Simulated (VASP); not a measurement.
All values below come from PBE GGA, VASP's PBE PAW potentials (set 64) (plane waves; VASP).

VASP ran on this input.

### KPOINTS
```
K-points
0
G
4 4 4
0 0 0
```

**POSCAR**
```
NaHgF3
1
    4.1270380000     0.0000000000     0.0000000000
    0.0000000000     4.1270380000     0.0000000000
    0.0000000000     0.0000000000     4.1270380000
Na Hg F
1 1 3
Direct
  0.0000000000   0.0000000000   0.0000000000
  0.5000000000   0.5000000000   0.5000000000
  0.0000000000   0.5000000000   0.5000000000
  0.5000000000   0.5000000000   0.0000000000
  0.5000000000   0.0000000000   0.5000000000
```

INCAR:
```
SYSTEM = NaHgF3
PREC = Accurate; ENCUT = 520; LREAL = .FALSE.
LASPH = .TRUE.
EDIFF = 1E-6; NELM = 100; ALGO = Normal
LMAXMIX = 6
ISMEAR = 0; SIGMA = 0.05
GGA = PE
ISIF = 2
LWAVE = .FALSE.; LCHARG = .FALSE.
```

POTCAR, in this order: Na_pv Hg F (PBE.64 set). Program: vasp_std.

Output of the run:

### OUTCAR
```
 ion  position               nearest neighbor table
   1  0.000  0.000  0.000-
   2  0.500  0.500  0.500-   3 2.06   4 2.06   5 2.06   4 2.06   5 2.06   3 2.06
   3  0.000  0.500  0.500-   2 2.06   2 2.06
   4  0.500  0.500  0.000-   2 2.06   2 2.06
   5  0.500  0.000  0.500-   2 2.06   2 2.06
  LATTYP: Found a simple cubic cell.
 ALAT       =     4.1270380000
 Subroutine PRICEL returns:
 Original cell was already a primitive cell.
 Subroutine GETGRP returns: Found 48 space group operations
The static configuration has the point symmetry O_h .
The dynamic configuration has the point symmetry O_h .
 Subroutine INISYM returns: Found 48 space group operations
 Subroutine IBZKPT returns following result:
 Found     10 irreducible k-points:

 Following reciprocal coordinates:
            Coordinates               Weight
  0.000000  0.000000  0.000000      1.000000
  0.250000  0.000000  0.000000      6.000000
  0.500000  0.000000  0.000000      3.000000
  0.250000  0.250000  0.000000     12.000000
  0.500000  0.250000  0.000000     12.000000
  0.500000  0.500000  0.000000      3.000000
  0.250000  0.250000  0.250000      8.000000
  0.500000  0.250000  0.250000     12.000000
  0.500000  0.500000  0.250000      6.000000
  0.500000  0.500000  0.500000      1.000000
   k-points           NKPTS =     10   k-points in BZ     NKDIM =     10   number of bands    NBANDS=     24
   number of dos      NEDOS =    301   number of ions     NIONS =      5
   total plane-waves  NPLWV =  32768
   dimension x,y,z NGX =    32 NGY =   32 NGZ =   32
   dimension x,y,z NGXF=    64 NGYF=   64 NGZF=   64
   ions per type =               1   1   3
   PREC   = accura    normal or accurate (medium, high low for compatibility)
   ISTART =      0    job   : 0-new  1-cont  2-samecut
   ICHARG =      2    charge: 1-file 2-atom 10-const
   ISPIN  =      1    spin polarized calculation?
   LNONCOLLINEAR =      F non collinear calculations
   LSORBIT =      F    spin-orbit coupling
   INIWAV =      1    electr: 0-lowe 1-rand  2-diag
   ENCUT  =  520.0 eV  38.22 Ry    6.18 a.u.   7.67  7.67  7.67*2*pi/ulx,y,z
   NELM   =    100;   NELMIN=  2; NELMDL= -5     # of ELM steps
   EDIFF  = 0.1E-05   stopping-criterion for ELM
   LREAL  =      F    real-space projection
   NLSPLINE    = F    spline interpolate recip. space projectors
   LMAXMIX     =    6 max onsite mixed and CHGCAR
   VOSKOWN=      0    Vosko Wilk Nusair interpolation
   EDIFFG = 0.1E-04   stopping-criterion for IOM
   NSW    =      0    number of steps for IOM
   NBLOCK =      1;   KBLOCK =      1    inner block; outer block
   IBRION =     -1    ionic relax: 0-MD 1-quasi-New 2-CG
   NFREE  =      0    steps in history (QN), initial steepest desc. (CG)
   ISIF   =      2    stress and relaxation
   ISYM   =      2    0-nonsym 1-usesym 2-fastsym
   TEIN   =    0.0    initial temperature
   TEBEG  =    0.0;   TEEND  =   0.0 temperature during run
   SMASS  =  -3.00    Nose mass-parameter (am)
   PSTRESS=    0.0 pullay stress
   NELECT =      40.0000    total number of electrons
   EFERMI =   0.00;   METHOD = LEGACY
   ISMEAR =     0;   SIGMA  =   0.05  broadening in eV -4-tet -1-fermi 0-gaus
   IALGO  =     38    algorithm
   LDIAG  =      T    sub-space diagonalisation (order eigenvalues)
   IMIX   =      4    mixing-type and parameters
     AMIX     =   0.40;   BMIX     =  1.00
     AMIX_MAG =   1.60;   BMIX_MAG =  1.00
     AMIN     =   0.10
   GGA     = PE    functional components
   VOSKOWN =     0    Vosko Wilk Nusair interpolation
   LHFCALC =     F    Hartree Fock is set to
   LHFONE  =     F    Hartree Fock one center treatment
   AEXX    =    0.0000 exact exchange contribution
   IVDW    =     0    specifies the selected vdW correction
...
```

File OSZICAR:
```
       N       E                     dE             d eps       ncg     rms          rms(c)
DAV:   1     0.440343161582E+03    0.44034E+03   -0.22328E+04   488   0.185E+03
DAV:   2     0.170677385878E+02   -0.42328E+03   -0.41006E+03   552   0.498E+02
DAV:   3    -0.155295080205E+02   -0.32597E+02   -0.32472E+02   560   0.147E+02
DAV:   4    -0.160544871302E+02   -0.52498E+00   -0.52481E+00   528   0.197E+01
DAV:   5    -0.160629712216E+02   -0.84841E-02   -0.84838E-02   568   0.235E+00    0.305E+01
DAV:   6    -0.136911491519E+02    0.23718E+01   -0.97884E+00   584   0.300E+01    0.207E+01
DAV:   7    -0.136658176896E+02    0.25331E-01   -0.61518E-01   480   0.930E+00    0.105E+01
DAV:   8    -0.136561392795E+02    0.96784E-02   -0.57733E-02   544   0.367E+00    0.102E+00
DAV:   9    -0.136544182940E+02    0.17210E-02   -0.13630E-02   640   0.134E+00    0.355E-01
DAV:  10    -0.136547555665E+02   -0.33727E-03   -0.14798E-03   520   0.435E-01    0.136E-01
DAV:  11    -0.136547597732E+02   -0.42067E-05   -0.90529E-05   592   0.985E-02    0.198E-02
DAV:  12    -0.136547571711E+02    0.26021E-05   -0.26458E-05   536   0.608E-02    0.193E-02
DAV:  13    -0.136547571282E+02    0.42913E-07   -0.31720E-06   456   0.176E-02
   1 F= -.13654757E+02 E0= -.13653763E+02  d E =-.198837E-02
```

**OUTCAR**
```
------------------------ aborting loop because EDIFF is reached ----------------------------------------
  FORCE on cell =-STRESS in cart. coord.  units (eV):
  Direction    XX          YY          ZZ          XY          YZ          ZX
  --------------------------------------------------------------------------------------
  Total       14.6975981     14.6975981     14.6975981     -0.0000000      0.0000000     -0.0000000
  in kB      334.9974855    334.9974855    334.9974855     -0.0000000      0.0000000     -0.0000000
  external PRESSURE =     334.9974855 kB  Pullay stress =       0.0000000 kB
  volume of cell :       70.29
      direct lattice vectors                 reciprocal lattice vectors
     4.127038000  0.000000000  0.000000000     0.242304529  0.000000000  0.000000000
     0.000000000  4.127038000  0.000000000     0.000000000  0.242304529  0.000000000
     0.000000000  0.000000000  4.127038000     0.000000000  0.000000000  0.242304529
 POSITION                                       TOTAL-FORCE (eV/Angst)
 -----------------------------------------------------------------------------------
      0.00000      0.00000      0.00000         0.000000      0.000000      0.000000
      2.06352      2.06352      2.06352         0.000000      0.000000      0.000000
      0.00000      2.06352      2.06352         0.000000      0.000000      0.000000
      2.06352      2.06352      0.00000         0.000000      0.000000      0.000000
      2.06352      0.00000      2.06352         0.000000      0.000000      0.000000
 -----------------------------------------------------------------------------------
    total drift:                                0.000000     -0.000000     -0.000000
  FREE ENERGIE OF THE ION-ELECTRON SYSTEM (eV)
  ---------------------------------------------------
  free  energy   TOTEN  =       -13.6547571282 eV

  energy  without entropy=      -13.6527687538  energy(sigma->0) =      -13.65376294
```
(Selected blocks of OUTCAR.)

File OUTCAR:
```
 val. band max:        2.5120822857   @ k =   0.5000   0.5000   0.5000

 cond. band min:       3.3773218624   @ k =   0.2500   0.0000   0.0000


 Fermi energy:         2.5591881621

 k-point     1 :       0.0000    0.0000    0.0000
  band No.  band energies     occupation
      1     -22.5521      2.00000
      2     -22.5521      2.00000
      3     -22.5521      2.00000
      4     -22.2511      2.00000
      5     -21.7653      2.00000
      6     -21.7653      2.00000
      7      -4.6067      2.00000
      8      -4.6067      2.00000
      9      -4.6067      2.00000
     10      -3.4478      2.00000
     11      -3.4478      2.00000
     12      -3.4478      2.00000
     13      -2.6542      2.00000
     14      -2.6542      2.00000
     15      -2.6542      2.00000
     16      -2.6334      2.00000
     17      -2.6334      2.00000
     18      -2.6334      2.00000
     19      -2.2708      2.00000
     20      -2.2708      2.00000
     21       2.0915      2.00000
     22       7.0374      0.00000
     23      11.0123      0.00000
     24      11.0123      0.00000

 k-point     2 :       0.2500    0.0000    0.0000
  band No.  band energies     occupation
      1     -22.5826      2.00000
      2     -22.5517      2.00000
      3     -22.5517      2.00000
      4     -22.1391      2.00000
      5     -21.7627      2.00000
      6     -21.7334      2.00000
      7      -6.1275      2.00000
      8      -4.6284      2.00000
      9      -4.6284      2.00000
     10      -4.0847      2.00000
     11      -4.0847      2.00000
     12      -3.4422      2.00000
     13      -3.3444      2.00000
     14      -2.7301      2.00000
     15      -2.6396      2.00000
     16      -2.6396      2.00000
     17      -2.2684      2.00000
     18      -1.8192      2.00000
     19      -1.8192      2.00000
     20      -0.6760      2.00000
     21       3.3773      0.00000
     22       7.2796      0.00000
     23       9.5901      0.00000
     24      11.5685      0.00000
...
```

Unless said otherwise, spin-orbit coupling is left out, though it shifts the bands of the heavy elements here.

The structure was generated: NaHgF3 was put into the cubic-perovskite type (Pm-3m), which need not be its known phase. The cell was not relaxed at this level and is strongly compressed (33.5 GPa). In this cell the bands overlap and the run is metallic: band 21 is filled at Γ while band 20 is partly empty at the zone corner, so the printed "val. band max" and "cond. band min" do not mark a gap. The k-mesh is coarse (spacing up to 0.38 per Å, 2π included), so the numbers may not be converged in it.
